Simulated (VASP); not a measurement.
A convergence study with VASP on Yb (space group Fm-3m): a few settings are varied, all else stays as given below, so the limit is that of these other settings.

```
CELL_PARAMETERS angstrom
      0.00000     2.75370     2.75370
      2.75370     0.00000     2.75370
      2.75370     2.75370     0.00000
ATOMIC_POSITIONS crystal
  Yb 0.00000 0.00000 0.00000
```

Calculation: PBE GGA, VASP's PBE PAW potentials (set 64) (plane waves; VASP 6.6.1). The last row used: 300 eV cut-off, 10×10×10 Γ-centred mesh, Fermi-Dirac smearing of 0.10 eV, potentials Yb_2.

The 4f electrons are frozen in the core of the lanthanide potential, so the 4f levels are missing. In divalent Yb metal this shell is full and carries no moment.

```csv
setting,E (eV/atom),pressure (GPa),irreducible k-points
EDIFF = 1E-01,-1.4577,-0.33,47
EDIFF = 1E-02,-1.4577,-0.33,47
EDIFF = 1E-03,-1.4625,-0.49,47
EDIFF = 1E-04,-1.4625,-0.49,47
EDIFF = 1E-05,-1.4625,-0.56,47
EDIFF = 1E-06,-1.4625,-0.52,47
EDIFF = 1E-07,-1.4625,-0.52,47
EDIFF = 1E-08,-1.4625,-0.53,47
EDIFF = 1E-10,-1.4625,-0.53,47
EDIFF = 1E-12,-1.4625,-0.53,47
```

Left out are rungs that failed or repeat a setting and relaxations that didn't move; long series are thinned to 24 rows.

The structure is a typed Yb crystal (space group no. 225). The cell was not relaxed at this level.
